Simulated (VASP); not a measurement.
Consider the following.

```xyz
1
Lattice="0.0000 1.7095 1.7095 1.7095 0.0000 1.7095 1.7095 1.7095 0.0000" Properties=species:S:1:pos:R:3 pbc="T T T"
Ni     0.0000     0.0000     0.0000
```
Starting moments (μB, in the order of the record's atoms Ni): 0.6.

Calculation: LDA (Ceperley-Alder, Perdew-Zunger), VASP's LDA PAW potentials (set 64) (plane waves; VASP 6.6.1). Settings: 480 eV cut-off, 22×22×22 Γ-centred mesh, first-order Methfessel-Paxton smearing of 0.10 eV, potentials Ni.

Each row applies one change to this cell, which was relaxed at other settings and keeps the small stress of the first row; at a fixed cut-off the stress holds a Pulay part, so it need not integrate to ΔE exactly. Stress is in GPa, positive when the cell is compressed.

```tsv
change	ΔE (meV/atom)	σxx	σyy	σzz	largest shear component, with its sign (GPa)	largest force (eV/Å)	moment (μB)
none	0.0	0.75	0.75	0.75	0.00	0.000	0.57
biaxial strain of +0.5 % in the xy plane	0.3	-1.90	-1.90	-1.29	0.00	0.000	0.58
biaxial strain of -0.5 % in the xy plane	1.3	3.57	3.57	2.89	0.00	0.000	0.56
biaxial strain of +1.0 % in the xy plane	2.3	-4.40	-4.40	-3.23	0.00	0.000	0.59
biaxial strain of -1.0 % in the xy plane	4.5	6.57	6.57	5.14	0.00	0.000	0.55
biaxial strain of +1.5 % in the xy plane	5.8	-6.78	-6.78	-5.08	0.00	0.000	0.60
biaxial strain of -1.5 % in the xy plane	9.5	9.77	9.77	7.49	0.00	0.000	0.55
biaxial strain of +2.0 % in the xy plane	10.7	-9.05	-9.05	-6.84	0.00	0.000	0.61
biaxial strain of -2.0 % in the xy plane	16.5	13.16	13.16	9.95	0.00	0.000	0.54
biaxial strain of +2.5 % in the xy plane	17.2	-11.19	-11.19	-8.52	0.00	0.000	0.61
biaxial strain of -2.5 % in the xy plane	25.6	16.77	16.77	12.53	0.00	0.000	0.54
biaxial strain of +3.0 % in the xy plane	24.9	-13.22	-13.22	-10.11	0.00	0.000	0.62
biaxial strain of -3.0 % in the xy plane	36.9	20.60	20.60	15.23	0.00	0.000	0.54
```

Failed runs are left out, and for metals the shear rows, which the mesh's noise covers.

The compound is Ni in the fcc structure. The spin order is the one that the start imposed; others were not tried in this run.
